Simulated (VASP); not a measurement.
Data:

```
CELL_PARAMETERS angstrom
      0.00000     2.40822     2.40822
      2.40822     0.00000     2.40822
      2.40822     2.40822     0.00000
ATOMIC_POSITIONS crystal
  B  0.00000 0.00000 0.00000
  As 0.25000 0.25000 0.25000
```

Calculation: PBE GGA, VASP's PBE PAW potentials (set 64) (plane waves; VASP). Numerical set-up: 600 eV cut-off, 10×10×10 Γ-centred mesh, Gaussian smearing of 0.050 eV, potentials B As.

Each row applies one change to this cell, which was relaxed at other settings and keeps the small stress of the first row; at a fixed cut-off the stress holds a Pulay part, so it need not integrate to ΔE exactly. Stress is in GPa, positive when the cell is compressed; gaps are those on the k-mesh, and 0.00 means metallic.

```
change                                            ΔE (meV/atom)     σxx     σyy    σzz  largest shear component, with its sign (GPa)  gap (eV)
------------------------------------------------  -------------  ------  ------  -----  --------------------------------------------  --------
none                                                        0.0    0.00    0.00   0.00                                          0.00      1.20
isotropic strain of +2.0 %                                  [?]     [?]     [?]    [?]                                           [?]       [?]
uniaxial strain of -2.0 % along y                           4.8    1.43    5.45   1.43                                          0.00      0.88
shear strain γ_yz = -2.0 % with the ions relaxed            [?]     [?]     [?]    [?]                                           [?]       [?]
shear strain γ_xz = +1.5 %                                  1.6    0.05    0.02   0.05                                         -2.40      1.17
biaxial strain of +4.0 % in the xy plane                   41.9  -11.08  -11.08  -4.17                                          0.00      0.74
isotropic strain of -1.5 %                                 12.3    6.57    6.57   6.57                                          0.00      1.15
```

### Question
What belongs in the gaps?

### Answer

- shear strain γ_yz = -2.0 % with the ions relaxed, ΔE (meV/atom): 2.5
- shear strain γ_yz = -2.0 % with the ions relaxed, σxx: -0.01
- shear strain γ_yz = -2.0 % with the ions relaxed, σyy: 0.06
- shear strain γ_yz = -2.0 % with the ions relaxed, σzz: 0.06
- shear strain γ_yz = -2.0 % with the ions relaxed, largest shear component, with its sign (GPa): 2.89
- shear strain γ_yz = -2.0 % with the ions relaxed, gap (eV): 1.09
- isotropic strain of +2.0 %, ΔE (meV/atom): 19.3
- isotropic strain of +2.0 %, σxx: -6.92
- isotropic strain of +2.0 %, σyy: -6.92
- isotropic strain of +2.0 %, σzz: -6.92
- isotropic strain of +2.0 %, largest shear component, with its sign (GPa): 0.00
- isotropic strain of +2.0 %, gap (eV): 1.26

Failed runs are left out, and for metals the shear rows, which the mesh's noise covers.

The compound is BAs in the zinc blende structure.
